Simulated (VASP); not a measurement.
# EuS (I4/mmm) in VASP: single point with PBE+U

Aim: the single point of EuS with PBE+U.

All numbers are computed with VASP 6.6.1; they aren't measurements. Logs are shortened: lines on timing, memory, paths and dates and some standing lists are left out, and cuts for length are marked.

### 1 The cell of the first run

It takes space group I4/mmm (No. 139, tetragonal). Conventional cell: a = 4.163 Å, b = 4.163 Å, c = 6.008 Å, α = 90.00°, β = 90.00°, γ = 90.00°. Within 3.9 Å of Eu (site symmetry 4/mmm) lie 6 S at 2.94 to 3.00 Å. Within 3.9 Å of S (site symmetry 4/mmm) lie 6 Eu at 2.94 to 3.00 Å.

### 2 Single point, PBE+U, collinear spin

INCAR reads:

```
SYSTEM = EuS
ALGO = Normal
EDIFF = 1E-6
ENCUT = 600
GGA = PE
GGA_COMPAT = .FALSE.
ISIF = 2
ISMEAR = -1
ISPIN = 2
LASPH = .TRUE.
LCHARG = .FALSE.
LDAU = .TRUE.
LDAUJ = 0 0
LDAUL = 3 -1
LDAUPRINT = 1
LDAUTYPE = 2
LDAUU = 6.6 0
LMAXMIX = 6
LORBIT = 11
LREAL = .FALSE.
LWAVE = .FALSE.
MAGMOM = 7.56 7.56 7.56 -0.07 -0.07 -0.07
NBANDS = 48
NELM = 200
PREC = Accurate
SIGMA = 0.03
```

KPOINTS reads:

```
k-points
0
G
  7 7 3
  0 0 0
```

POSCAR reads:

```
EuS
1.0
    0.0000000000      2.9439217032      3.0040017380
   -2.9439217032      0.0000000000     -3.0040017380
   -5.8878434065     -5.8878434065      6.0080034760
Eu S
3 3
Direct
    0.0000000000      0.0000000000      0.0000000000
    0.3333333330      0.6666666670      0.6666666670
    0.6666666670      0.3333333330      0.3333333330
    0.6666666670      0.3333333330      0.8333333330
    0.0000000000      0.0000000000      0.5000000000
    0.3333333330      0.6666666670      0.1666666670
```

Potentials or basis: VASP PAW PBE potentials, release 64 (Eu, S).

Command:

```
cat potpaw_PBE.64/Eu/POTCAR potpaw_PBE.64/S/POTCAR > POTCAR
mpirun -np 1 vasp_std > vasp.out
```

OUTCAR:

```text
SYSTEM = EuS
   EDIFF = 1E-6
   ENCUT = 600
   GGA = PE
   ISIF = 2
   ISMEAR = -1
   ISPIN = 2
   LASPH = .TRUE.
   LORBIT = 11
   LREAL = .FALSE.
   NELM = 200
   PREC = Accurate

 ion  position               nearest neighbor table
   1  0.000  0.000  0.000-   4 2.94   6 2.94   4 2.94   6 2.94   4 3.00   6 3.00
   2  0.333  0.667  0.667-   4 2.94   4 2.94   5 2.94   5 2.94   5 3.00   4 3.00
   3  0.667  0.333  0.333-   6 2.94   6 2.94   5 2.94   5 2.94   5 3.00   6 3.00
   4  0.667  0.333  0.833-   2 2.94   2 2.94   1 2.94   1 2.94   1 3.00   2 3.00
   5  0.000  0.000  0.500-   3 2.94   2 2.94   3 2.94   2 2.94   2 3.00   3 3.00
   6  0.333  0.667  0.167-   3 2.94   3 2.94   1 2.94   1 2.94   1 3.00   3 3.00

  LATTYP: Found a base centered monoclinic cell.
 ALAT       =     7.3095455233
 B/A-ratio  =     0.5695749463
 C/A-ratio  =     1.4047230540
 COS(beta)  =    -0.0190451359

  Lattice vectors:

 A1 = (  -2.9439217032,   0.0000000000,  -3.0040017380)
 A2 = (   0.0000000000,  -2.9439217032,  -3.0040017380)
 A3 = (  -5.8878434065,  -5.8878434065,   6.0080034760)

Analysis of symmetry for initial positions (statically):
=====================================================================
 Subroutine PRICEL returns following result:

  LATTYP: Found a body centered tetragonal cell.
 ALAT       =     4.1633339951
 C/A-ratio  =     1.4430750651
[... 12 lines left out ...]
 Subroutine GETGRP returns: Found  4 space group operations
 (whereof  4 operations were pure point group operations)
 out of a pool of  4 trial point group operations.

The static configuration has the point symmetry C_2h.

Analysis of symmetry for dynamics (positions and initial velocities):
=====================================================================
 Subroutine PRICEL returns following result:

  LATTYP: Found a body centered tetragonal cell.
 ALAT       =     4.1633339951
 C/A-ratio  =     1.4430750651
[... 12 lines left out ...]
 Subroutine GETGRP returns: Found  4 space group operations
 (whereof  4 operations were pure point group operations)
 out of a pool of  4 trial point group operations.

The dynamic configuration has the point symmetry C_2h.

Analysis of structural, dynamic, and magnetic symmetry:
=====================================================================
 Subroutine PRICEL returns following result:

  LATTYP: Found a body centered tetragonal cell.
 ALAT       =     4.1633339951
 C/A-ratio  =     1.4430750651
[... 12 lines left out ...]
 Subroutine GETGRP returns: Found  4 space group operations
 (whereof  4 operations were pure point group operations)
 out of a pool of  4 trial point group operations.

The overall configuration has the point symmetry C_2h.

 Subroutine INISYM returns: Found  4 space group operations
 (whereof  4 operations are pure point group operations),
 and found     3 'primitive' translations

[... 119 lines left out ...]
 LDA+U is selected, type is set to LDAUTYPE =  2
   angular momentum for each species LDAUL =     3   -1
   U (eV)           for each species LDAUU =   6.6  0.0
   J (eV)           for each species LDAUJ =   0.0  0.0
   GGA     = PE    functional components
   LHFCALC =     F    Hartree Fock is set to
   AEXX    =    0.0000 exact exchange contribution
   IVDW    =     0    specifies the selected vdW correction
   LEPSILON=     F    determine dielectric tensor
   LRPA    =     F    only Hartree local field effects (RPA)
 spin polarized calculation
  energy-cutoff  :      600.00
  volume of cell :      156.21
 maximum number of plane-waves:      5247
 NGX is ok and might be reduce to    36
   NGX = 17   NGY = 17   NGZ = 41

atom =   1  type =  1  l = 3

 onsite density matrix

spin component  1
[... 103 lines left out ...]
  o =  0.0000  v =  0.0000  0.0000  0.0000  0.0000  0.0000  0.0000  0.0000  0.0000  1.0000 -0.0000  0.0000 -0.0000 -0.0000 -0.0000      0.0000  0.0000  0.0000  0.0000  0.0000  0.0000  0.0000  0.0000  0.0000  0.0000  0.0000  0.0000  0.0000  0.0000
  o =  0.0007  v =  0.0000  0.0000  0.0000  0.0000  0.0000  0.0000  0.0000  0.4168 -0.0000 -0.5712 -0.0000 -0.5712 -0.0000 -0.4168      0.0000  0.0000  0.0000  0.0000  0.0000  0.0000  0.0000  0.0000  0.0000  0.0000  0.0000  0.0000  0.0000  0.0000
  o =  0.0007  v =  0.0000  0.0000  0.0000  0.0000  0.0000  0.0000  0.0000 -0.4168 -0.0000  0.5712 -0.0000 -0.5712  0.0007 -0.4168      0.0000  0.0000  0.0000  0.0000  0.0000  0.0000  0.0000  0.0000  0.0000  0.0000  0.0000  0.0000  0.0000  0.0000
  o =  0.0008  v =  0.0000  0.0000  0.0000  0.0000  0.0000  0.0000  0.0000  0.0003  0.0000 -0.0004 -0.0000  0.0004  1.0000  0.0003      0.0000  0.0000  0.0000  0.0000  0.0000  0.0000  0.0000  0.0000  0.0000  0.0000  0.0000  0.0000  0.0000  0.0000
  o =  0.0023  v =  0.0000  0.0000  0.0000  0.0000  0.0000  0.0000  0.0000  0.0003 -0.0000  0.0002  1.0000  0.0002  0.0000 -0.0003      0.0000  0.0000  0.0000  0.0000  0.0000  0.0000  0.0000  0.0000  0.0000  0.0000  0.0000  0.0000  0.0000  0.0000
  o =  0.0027  v =  0.0000  0.0000  0.0000  0.0000  0.0000  0.0000  0.0000  0.5712 -0.0000  0.4168 -0.0004  0.4168 -0.0000 -0.5712      0.0000  0.0000  0.0000  0.0000  0.0000  0.0000  0.0000  0.0000  0.0000  0.0000  0.0000  0.0000  0.0000  0.0000
  o =  0.0027  v =  0.0000  0.0000  0.0000  0.0000  0.0000  0.0000  0.0000 -0.5712 -0.0000 -0.4168 -0.0000  0.4168  0.0000 -0.5712      0.0000  0.0000  0.0000  0.0000  0.0000  0.0000  0.0000  0.0000  0.0000  0.0000  0.0000  0.0000  0.0000  0.0000
  o =  0.9746  v =  0.5923  0.0032  0.3854  0.0362  0.3854 -0.0000 -0.5923  0.0000  0.0000  0.0000  0.0000  0.0000  0.0000  0.0000      0.0000  0.0000  0.0000  0.0000  0.0000  0.0000  0.0000  0.0000  0.0000  0.0000  0.0000  0.0000  0.0000  0.0000
  o =  0.9746  v = -0.5824 -0.0000 -0.4009  0.0000  0.4009 -0.0144 -0.5824  0.0000  0.0000  0.0000  0.0000  0.0000  0.0000  0.0000      0.0000  0.0000  0.0000  0.0000  0.0000  0.0000  0.0000  0.0000  0.0000  0.0000  0.0000  0.0000  0.0000  0.0000
  o =  0.9755  v =  0.0332 -0.0047 -0.0041 -0.9989 -0.0041  0.0000 -0.0332  0.0000  0.0000  0.0000  0.0000  0.0000  0.0000  0.0000      0.0000  0.0000  0.0000  0.0000  0.0000  0.0000  0.0000  0.0000  0.0000  0.0000  0.0000  0.0000  0.0000  0.0000
  o =  0.9762  v = -0.0020  1.0000 -0.0010 -0.0049 -0.0010 -0.0000  0.0020  0.0000  0.0000  0.0000  0.0000  0.0000  0.0000  0.0000      0.0000  0.0000  0.0000  0.0000  0.0000  0.0000  0.0000  0.0000  0.0000  0.0000  0.0000  0.0000  0.0000  0.0000
  o =  0.9766  v = -0.3848 -0.0005  0.5928 -0.0305  0.5928  0.0000  0.3848  0.0000  0.0000  0.0000  0.0000  0.0000  0.0000  0.0000      0.0000  0.0000  0.0000  0.0000  0.0000  0.0000  0.0000  0.0000  0.0000  0.0000  0.0000  0.0000  0.0000  0.0000
  o =  0.9766  v = -0.3875  0.0000  0.5578 -0.0000 -0.5578  0.2782 -0.3875  0.0000  0.0000  0.0000  0.0000  0.0000  0.0000  0.0000      0.0000  0.0000  0.0000  0.0000  0.0000  0.0000  0.0000  0.0000  0.0000  0.0000  0.0000  0.0000  0.0000  0.0000
  o =  0.9767  v = -0.1035 -0.0000  0.1676 -0.0000 -0.1676 -0.9604 -0.1035  0.0000  0.0000  0.0000  0.0000  0.0000  0.0000  0.0000      0.0000  0.0000  0.0000  0.0000  0.0000  0.0000  0.0000  0.0000  0.0000  0.0000  0.0000  0.0000  0.0000  0.0000

 number of electron      68.9999994 magnetization      21.0000115

 Free energy of the ion-electron system (eV)
  ---------------------------------------------------
  ext. energy  EPLUGINS =         0.00000000
  ---------------------------------------------------
  free energy    TOTEN  =       -57.22908605 eV

  energy without entropy =      -57.22908537  energy(sigma->0) =      -57.22908571

 E-fermi :   3.5178     XC(G=0):  -9.6201

 val. band max:        3.2291191450   @ k =   0.0000   0.0000   0.0000
 cond. band min:       3.8332162522   @ k =   0.4286  -0.0000   0.0000
 fundamental gap:      0.6040971073
 Fermi energy:         3.5177723451

 spin component 1

 k-point     1 :       0.0000    0.0000    0.0000
  band No.  band energies     occupation
      1     -36.2319      1.00000
      2     -36.2203      1.00000
      3     -36.2203      1.00000
      4     -15.4273      1.00000
      5     -15.4273      1.00000
      6     -15.1490      1.00000
[... 2345 lines left out ...]
     45      12.6677      0.00000
     46      12.6825      0.00000

 [... further k-points ...]

 [bands above 46 left out]

------------------------ aborting loop because EDIFF is reached ----------------------------------------

  FORCE on cell =-STRESS in cart. coord.  units (eV):
  Direction    XX          YY          ZZ          XY          YZ          ZX
  --------------------------------------------------------------------------------------
  -------------------------------------------------------------------------------------
  Total        2.7992160      2.7992160      0.5468816     -0.0023421      0.0018508      0.0018508
  in kB       28.7106518     28.7106518      5.6091877     -0.0240222      0.0189828      0.0189829
  external PRESSURE =      21.0101638 kB  Pullay stress =       0.0000000 kB

 VOLUME and BASIS-vectors are now :
 -----------------------------------------------------------------------------
  energy-cutoff  :      600.00
  volume of cell :      156.21
      direct lattice vectors                 reciprocal lattice vectors
     0.000000000  2.943921703  3.004001738    -0.113227649  0.226455298  0.110963096
    -2.943921703  0.000000000 -3.004001738    -0.226455298  0.113227649 -0.110963096
    -5.887843407 -5.887843407  6.008003476    -0.056613825 -0.056613825  0.055481548

 POSITION                                       TOTAL-FORCE (eV/Angst)
 -----------------------------------------------------------------------------------
      0.00000      0.00000      0.00000        -0.000000     -0.000000     -0.000000
     -5.88784     -2.94392      3.00400        -0.000000     -0.000000     -0.000000
     -2.94392      0.00000      3.00400         0.000000      0.000000     -0.000000
     -5.88784     -2.94392      6.00800         0.000000     -0.000000      0.000000
     -2.94392     -2.94392      3.00400         0.000000      0.000000      0.000000
     -2.94392     -0.00000      0.00000         0.000000     -0.000000      0.000000
 -----------------------------------------------------------------------------------
    total drift:                                0.000000     -0.000000     -0.000000

  FREE ENERGIE OF THE ION-ELECTRON SYSTEM (eV)
  ---------------------------------------------------
  free  energy   TOTEN  =       -57.2290860469 eV

  energy  without entropy=      -57.2290853730  energy(sigma->0) =      -57.22908571

 total charge

# of ion       s       p       d       f       tot
--------------------------------------------------
    1        2.030   5.792   0.250   6.833  14.906
    2        2.030   5.792   0.250   6.833  14.906
    3        2.030   5.792   0.250   6.833  14.906
    4        1.317   2.458   0.000   0.000   3.775
    5        1.317   2.458   0.000   0.000   3.775
    6        1.317   2.458   0.000   0.000   3.775
--------------------------------------------------
tot         10.042  24.750   0.751  20.498  56.041

 magnetization (x)

# of ion       s       p       d       f       tot
--------------------------------------------------
    1       -0.016  -0.118   0.045   6.814   6.726
    2       -0.016  -0.118   0.045   6.814   6.726
    3       -0.016  -0.118   0.045   6.814   6.726
    4       -0.006  -0.056   0.000   0.000  -0.062
    5       -0.006  -0.056   0.000   0.000  -0.062
    6       -0.006  -0.056   0.000   0.000  -0.062
--------------------------------------------------
tot         -0.066  -0.522   0.136  20.442  19.991
```

Run time: 18 min. Hardware: 1 thread of Intel Xeon 6975P-C (Granite Rapids), shared host; peak memory 0.8 GiB.

Results:

```
Free energy                                           : -57.2291 eV
Pressure                                              : 2.1 GPa
Band gap on the k mesh                                : 0.60 eV
Net moment                                            : 21.00 μB per cell
Site moments                                          : Eu +6.73; S -0.06 μB
Valence electrons inside the program's atomic spheres : Eu 14.91; S 3.77
```

Stress tensor (GPa, compression positive):
```
2.87 0.00 0.00
0.00 2.87 0.00
0.00 0.00 0.56
```

Eigenvalues of the final occupation matrices:
```
    site  spin  trace                         eigenvalues
site 1 f     1   6.83  0.97 0.97 0.98 0.98 0.98 0.98 0.98
site 1 f     2   0.01  0.00 0.00 0.00 0.00 0.00 0.00 0.00
site 2 f     1   6.83  0.97 0.97 0.98 0.98 0.98 0.98 0.98
site 2 f     2   0.01  0.00 0.00 0.00 0.00 0.00 0.00 0.00
site 3 f     1   6.83  0.97 0.97 0.98 0.98 0.98 0.98 0.98
site 3 f     2   0.01  0.00 0.00 0.00 0.00 0.00 0.00 0.00
```

Caveat: spin-orbit coupling is left out, which moves the levels of the heavy elements.
